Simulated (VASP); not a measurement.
# Ag2PdO2 (P1) in VASP: further runs

Ag2PdO2 is run at these levels: PBE; tasks: single point.

Program: VASP 6.6.1. These are calculated values, not measurements. Logs are shortened: lines on timing, memory, paths and dates and some standing lists are left out, and cuts for length are marked.

## Step 1: The cell of the first run

The typed cell holds 10 atoms: a = 6.027 Å, b = 4.286 Å, c = 5.605 Å, α = 67.12°, β = 73.86°, γ = 89.05°.

## Step 2: Single point, PBE

The input, INCAR:

```
PREC = Accurate ; ENCUT = 520
EDIFF = 1E-7 ; ISMEAR = -1
SIGMA = 0.05 ; LREAL = False
LASPH = True ; NELM = 100
ALGO = Normal ; ISIF = 2
LWAVE = False ; LCHARG = True
GGA = PE ; LELF = True
LVHAR = True ; NBANDS = 55
```

The input, KPOINTS:

```
regular mesh
0
Gamma
  3 4 3
```

The input, POSCAR:

```
Ag2PdO2
1.0
    0.0482830000      6.0269110000     -0.0098870000
    4.2860150000      0.0365590000     -0.0048860000
    2.1603860000      1.5331400000     -4.9397460000
Pd O Ag
2 4 4
Direct
    0.0038390164      0.9978619523      0.9828083246
    0.5098431973      0.0020401055      0.9929764025
    0.1757210889      0.8819216928      0.2776990105
    0.6970375015      0.8897787287      0.2662422180
    0.2955919349      0.1795016818      0.6892347172
    0.8184119785      0.1196921363      0.7443671284
    0.1784449478      0.3597207459      0.2753409020
    0.6696226140      0.3460607891      0.2950412001
    0.3212416940      0.6335635915      0.7200858691
    0.8160245337      0.6398587487      0.7188463973
```

Potentials or basis: VASP PAW PBE potentials, release 64 (Pd, O, Ag).

On the command line:

```console
> cat potpaw_PBE.64/Pd/POTCAR potpaw_PBE.64/O/POTCAR potpaw_PBE.64/Ag/POTCAR > POTCAR
> mpirun -np 1 vasp_std > vasp.out
```

OUTCAR:

```text
PREC = Accurate
   ENCUT = 520
   EDIFF = 1E-7
   ISMEAR = -1
   LREAL = False
   LASPH = True
   NELM = 100
   ISIF = 2
   GGA = PE

 ion  position               nearest neighbor table
   1  0.004  0.998  0.983-   6 1.89   5 1.96   4 2.00   3 2.09   9 2.90  10 2.93   7 2.94  10 2.95
                             9 2.96   2 2.96   7 3.03   8 3.05   8 3.06   2 3.07   7 3.49
   2  0.510  0.002  0.993-   6 1.92   4 2.05   3 2.12   5 2.31  10 2.89  10 2.93   9 2.93   1 2.96
                             8 2.97   8 2.98   7 2.98   9 3.01   7 3.02   1 3.07   8 3.45
   3  0.176  0.882  0.278-   7 2.04   1 2.09   2 2.12   7 2.24  10 2.64   9 2.68
   4  0.697  0.890  0.266-   1 2.00   8 2.02   2 2.05   8 2.28  10 2.64   9 2.74
   5  0.296  0.180  0.689-   1 1.96   9 2.03   9 2.28   2 2.31   7 2.44   8 2.56
   6  0.818  0.120  0.744-   1 1.89   2 1.92  10 2.12  10 2.18   8 2.72   7 2.73
   7  0.178  0.360  0.275-   3 2.04   3 2.24   5 2.44   6 2.73   9 2.74   1 2.94   2 2.98   8 2.99
                             2 3.02   1 3.03   8 3.04  10 3.41  10 3.42   9 3.42   9 3.44   1 3.49
   8  0.670  0.346  0.295-   4 2.02   4 2.28   5 2.56   6 2.72  10 2.84   2 2.97   2 2.98   7 2.99
                             7 3.04   1 3.05   1 3.06   9 3.32  10 3.33   9 3.34  10 3.40   2 3.45
   9  0.321  0.634  0.720-   5 2.03   5 2.28   3 2.68   7 2.74   4 2.74   1 2.90   2 2.93   1 2.96
                            10 2.98   2 3.01  10 3.05   8 3.32   8 3.34   7 3.42   7 3.44
  10  0.816  0.640  0.719-   6 2.12   6 2.18   4 2.64   3 2.64   8 2.84   2 2.89   2 2.93   1 2.93
                             1 2.95   9 2.98   9 3.05   8 3.33   8 3.40   7 3.41   7 3.42

  LATTYP: Found a triclinic cell.
 ALAT       =     4.2861737032
 B/A-ratio  =     1.7389223248
 C/A-ratio  =     1.3013271657
 COS(alpha) =     0.0015811613
 COS(beta)  =     0.3777819386
 COS(gamma) =     0.5884452821

  Lattice vectors:

 A1 = (   4.2860150000,   0.0365590000,  -0.0048860000)
 A2 = (   4.3342980000,   6.0634700000,  -0.0147730000)
 A3 = (   2.1256290000,  -1.4965810000,   4.9348600000)

Analysis of symmetry for initial positions (statically):
=====================================================================
 Subroutine PRICEL returns:
 Original cell was already a primitive cell.

 Routine SETGRP: Setting up the symmetry group for a
 triclinic supercell.

 Subroutine GETGRP returns: Found  1 space group operations
 (whereof  1 operations were pure point group operations)
 out of a pool of  2 trial point group operations.

The static configuration has the point symmetry C_1 .

Analysis of symmetry for dynamics (positions and initial velocities):
=====================================================================
 Subroutine PRICEL returns:
 Original cell was already a primitive cell.

 Routine SETGRP: Setting up the symmetry group for a
 triclinic supercell.

 Subroutine GETGRP returns: Found  1 space group operations
 (whereof  1 operations were pure point group operations)
 out of a pool of  2 trial point group operations.

The dynamic configuration has the point symmetry C_1 .

 Subroutine INISYM returns: Found  1 space group operations
 (whereof  1 operations are pure point group operations),
 and found     1 'primitive' translations

----------------------------------------------------------------------------------------

                                     Primitive cell

  volume of cell :     127.4645

  direct lattice vectors                    reciprocal lattice vectors
     0.048283000  6.026911000 -0.009887000    -0.001358035  0.166016910  0.050932434
     4.286015000  0.036559000 -0.004886000     0.233447281 -0.001703580  0.101568868
     2.160386000  1.533140000 -4.939746000    -0.000228189 -0.000330601 -0.202641965

  length of vectors
     6.027112510  4.286173703  5.605254363     0.173659354  0.254591379  0.202642363

  position of ions in fractional coordinates (direct lattice)
     0.003839016  0.997861952  0.982808325
     0.509843197  0.002040106  0.992976402
     0.175721089  0.881921693  0.277699011
     0.697037501  0.889778729  0.266242218
     0.295591935  0.179501682  0.689234717
     0.818411979  0.119692136  0.744367128
     0.178444948  0.359720746  0.275340902
     0.669622614  0.346060789  0.295041200
     0.321241694  0.633563591  0.720085869
     0.816024534  0.639858749  0.718846397

  ion indices of the primitive-cell ions
   primitive index   ion index
                 1           1
                 2           2
                 3           3
                 4           4
                 5           5
                 6           6
                 7           7
                 8           8
                 9           9
                10          10

----------------------------------------------------------------------------------------

 KPOINTS: regular mesh

Automatic generation of k-mesh.
 Grid dimensions read from file:
 generate k-points for:    3    4    3

 Generating k-lattice:

  Cartesian coordinates                     Fractional coordinates (reciprocal lattice)
    -0.000452678  0.055338970  0.016977478     0.333333333 -0.000000000  0.000000000
     0.058361820 -0.000425895  0.025392217     0.000000000  0.250000000  0.000000000
    -0.000076063 -0.000110200 -0.067547322    -0.000000000  0.000000000  0.333333333

  Length of vectors
     0.057886451  0.063647845  0.067547454

  Shift w.r.t. Gamma in fractional coordinates (k-lattice)
     0.000000000  0.000000000  0.000000000

 Subroutine IBZKPT returns following result:
 ===========================================

 Found     19 irreducible k-points:

 Following reciprocal coordinates:
            Coordinates               Weight
  0.000000  0.000000  0.000000      1.000000
  0.333333 -0.000000 -0.000000      2.000000
 -0.000000  0.250000  0.000000      2.000000
  0.333333  0.250000 -0.000000      2.000000
 -0.333333  0.250000 -0.000000      2.000000
 -0.000000  0.500000  0.000000      1.000000
[... 11 lines left out ...]
  0.333333 -0.250000  0.333333      2.000000
 -0.333333 -0.250000  0.333333      2.000000
   k-points           NKPTS =     19   k-points in BZ     NKDIM =     19   number of bands    NBANDS=     55
   number of dos      NEDOS =    301   number of ions     NIONS =     10
   total plane-waves  NPLWV =  64512
   dimension x,y,z NGX =    48 NGY =   32 NGZ =   42
   dimension x,y,z NGXF=    96 NGYF=   64 NGZF=   84
   ions per type =               2   4   4
   NGX,Y,Z   is equivalent  to a cutoff of  13.24, 12.41, 12.46 a.u.
   NGXF,Y,Z  is equivalent  to a cutoff of  26.48, 24.82, 24.91 a.u.
 SYSTEM =  unknown system
   PREC   = accura    normal or accurate (medium, high low for compatibility)
   ISTART =      0    job   : 0-new  1-cont  2-samecut
   ICHARG =      2    charge: 1-file 2-atom 10-const
   ISPIN  =      1    spin polarized calculation?
   LNONCOLLINEAR =      F non collinear calculations
   LSORBIT =      F    spin-orbit coupling
   LASPH  =      T    aspherical Exc in radial PAW
   ENCUT  =  520.0 eV  38.22 Ry    6.18 a.u.  11.21  7.97 10.42*2*pi/ulx,y,z
   NELM   =    100;   NELMIN=  2; NELMDL= -5     # of ELM steps
   EDIFF  = 0.1E-06   stopping-criterion for ELM
   LREAL  =      F    real-space projection
   EDIFFG = 0.1E-05   stopping-criterion for IOM
   NSW    =      0    number of steps for IOM
   IBRION =     -1    ionic relax: 0-MD 1-quasi-New 2-CG
   NFREE  =      0    steps in history (QN), initial steepest desc. (CG)
   ISIF   =      2    stress and relaxation
   ISYM   =      2    0-nonsym 1-usesym 2-fastsym
   POTIM  = 0.5000    time-step for ionic-motion
   TEBEG  =    0.0;   TEEND  =   0.0 temperature during run
   PSTRESS=    0.0 pullay stress
   NELECT =      88.0000    total number of electrons
   NUPDOWN=      -1.0000    fix difference up-down
   EMIN   =  10.00;   EMAX   =-10.00  energy-range for DOS
   EFERMI =   0.00;   METHOD = LEGACY
   ISMEAR =    -1;   SIGMA  =   0.05  broadening in eV -4-tet -1-fermi 0-gaus
   EFERMI_NEDOS =   21; number of points for ismear=-14 and -15
   IALGO  =     38    algorithm
   IMIX   =      4    mixing-type and parameters
     AMIX     =   0.40;   BMIX     =  1.00
     AMIX_MAG =   1.60;   BMIX_MAG =  1.00
  volume/ion in A,a.u.               =      12.75        86.02
  Fermi-wavevector in a.u.,A,eV,Ry     =   1.446902  2.734249 28.484160  2.093527
  Thomas-Fermi vector in A             =   2.564918
   LORBIT       =      0    0 simple, 1 ext, 2 COOP (PROOUT), +10 PAW based schemes
   GGA     = PE    functional components
   LHFCALC =     F    Hartree Fock is set to
   AEXX    =    0.0000 exact exchange contribution
   IVDW    =     0    specifies the selected vdW correction
   LEPSILON=     F    determine dielectric tensor
   LRPA    =     F    only Hartree local field effects (RPA)
 non-spin polarized calculation
  energy-cutoff  :      520.00
  volume of cell :      127.46
 maximum number of plane-waves:      3442
 NGX is ok and might be reduce to    48
   NGX = 23   NGY = 15   NGZ = 21

 number of electron      88.0000003 magnetization

 Free energy of the ion-electron system (eV)
  ---------------------------------------------------
  ext. energy  EPLUGINS =         0.00000000
  ---------------------------------------------------
  free energy    TOTEN  =       -41.60682499 eV

  energy without entropy =      -41.58974824  energy(sigma->0) =      -41.59828661

 E-fermi :   7.8404     XC(G=0): -12.2115

 val. band max:        7.6669857741   @ k =   0.3333   0.5000   0.3333
 cond. band min:       7.8444670657   @ k =   0.0000   0.0000   0.0000
 fundamental gap:      0.1774812917
 Fermi energy:         7.8403618141

 k-point     1 :       0.0000    0.0000    0.0000
  band No.  band energies     occupation
      1     -12.2252      2.00000
      2     -11.4816      2.00000
      3     -11.0975      2.00000
      4     -10.8995      2.00000
      5       0.2220      2.00000
      6       0.5796      2.00000
[... 47 lines left out ...]
     54      15.1946      0.00000
[... 1043 lines left out ...]
     54      15.8364      0.00000
     55      16.1694      0.00000

------------------------ aborting loop because EDIFF is reached ----------------------------------------

  FORCE on cell =-STRESS in cart. coord.  units (eV):
  Direction    XX          YY          ZZ          XY          YZ          ZX
  --------------------------------------------------------------------------------------
  -------------------------------------------------------------------------------------
  Total       20.3306176     12.6374601     13.4188313      0.1497971      1.8326956     -0.6428469
  in kB      255.5475695    158.8477183    168.6692358      1.8828878     23.0362363     -8.0803234
  external PRESSURE =     194.3548412 kB  Pullay stress =       0.0000000 kB

 VOLUME and BASIS-vectors are now :
 -----------------------------------------------------------------------------
  energy-cutoff  :      520.00
  volume of cell :      127.46
      direct lattice vectors                 reciprocal lattice vectors
     0.048283000  6.026911000 -0.009887000    -0.001358035  0.166016910  0.050932434
     4.286015000  0.036559000 -0.004886000     0.233447281 -0.001703580  0.101568868
     2.160386000  1.533140000 -4.939746000    -0.000228189 -0.000330601 -0.202641965

 POSITION                                       TOTAL-FORCE (eV/Angst)
 -----------------------------------------------------------------------------------
      6.40028      1.56640     -4.85974         0.453515      1.472451     -2.301679
      2.17857      4.59523     -4.91010         0.092231     -2.473686     -0.854790
      4.38835      1.51705     -1.37781        -1.455490      0.333191      0.650525
      4.42245      4.64170     -1.32641        -1.922870     -0.411563     -0.940639
      2.27263      2.84476     -3.40844        -1.832995      1.461384      0.252123
      2.16064      6.07809     -3.68566         0.293061     -0.555334      2.880280
      2.14523      1.51076     -1.36364         1.396663     -0.080597     -0.168013
      2.15296      4.50075     -1.46574         1.774575      0.058659     -0.005660
      4.28664      3.06325     -3.56331         1.691163      0.221937      0.160409
      4.33483      6.04359     -3.56211        -0.489853     -0.026440      0.327442
 -----------------------------------------------------------------------------------
    total drift:                               -0.000324      0.000191      0.000235

  FREE ENERGIE OF THE ION-ELECTRON SYSTEM (eV)
  ---------------------------------------------------
  free  energy   TOTEN  =       -41.6068249921 eV

  energy  without entropy=      -41.5897482367  energy(sigma->0) =      -41.59828661
```

Wall time 1.8 min (1 thread of AMD EPYC 9R45 (Zen 5), shared host); peak memory 0.27 GiB.

Results:

- Free energy: -41.6068 eV
- Pressure: 19.4 GPa
- Largest force: 2.948 eV/Å
- Band gap on the k mesh: zero (bands 44 and 45 overlap by 0.03 eV)

Forces in eV/Å, atoms in the order of the input:
```
Pd   0.454  1.472 -2.302
Pd   0.092 -2.474 -0.855
O   -1.455  0.333  0.651
O   -1.923 -0.412 -0.941
O   -1.833  1.461  0.252
O    0.293 -0.555  2.880
Ag   1.397 -0.081 -0.168
Ag   1.775  0.059 -0.006
Ag   1.691  0.222  0.160
Ag  -0.490 -0.026  0.327
```

Levels at points of the mesh, in eV from the Fermi level:
```tsv
k point	band 42	band 43	band 44	band 45	band 46	band 47
(0.00, 0.00, 0.00)	-1.48	-1.09	-1.01	0.00	0.87	1.78
(0.00, 0.50, 0.00)	-0.42	-0.28	0.03	0.93	1.61	1.93
```

Caveat: the k points lie up to 0.42 Å⁻¹ apart; forces of over 1 eV/Å act on the atoms, so gaps and moduli don't describe the material at rest.

[end of part 1 of 2]
